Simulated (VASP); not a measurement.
Here is the system:

```
CELL_PARAMETERS angstrom
      3.30946     0.00000     0.00000
      0.00000     4.68029     0.00000
      0.00000     0.00000    31.65547
ATOMIC_POSITIONS crystal
  In 0.50000 0.00000 0.27351
  In 0.50000 0.50000 0.35142
  In 0.50000 0.00000 0.42649
  In 0.50000 0.50000 0.50000
  In 0.50000 0.00000 0.57351
  In 0.50000 0.50000 0.64858
  In 0.50000 0.00000 0.72649
  Pd 0.00000 0.50000 0.28201
  Pd 0.00000 0.00000 0.35460
  Pd 0.00000 0.50000 0.42533
  Pd 0.00000 0.00000 0.50000
  Pd 0.00000 0.50000 0.57467
  Pd 0.00000 0.00000 0.64540
  Pd 0.00000 0.50000 0.71799
```

Method: PBE GGA, VASP's PBE PAW potentials (set 64) (plane waves; VASP). Settings: PREC = Normal, 400 eV cut-off, 8×6×1 Γ-centred mesh, first-order Methfessel-Paxton smearing of 0.10 eV, potentials In_d Pd.

Unless said otherwise, spin-orbit coupling is left out, though it shifts the bands of the heavy elements here.

### Question
What does the run give for the energy per atom (σ→0), band gap (on the k-mesh) with the smallest direct gap where there is one?

### Answer

```yaml
band gap (on the k-mesh): none (metal, semimetal or under 0.01 eV)
energy per atom (σ→0): -4.273 eV/atom
```

The absolute energy has meaning only against runs of the same code, potentials and settings.

The cell is a thin slab with vacuum, built from PdIn (CsCl type): (110) face.
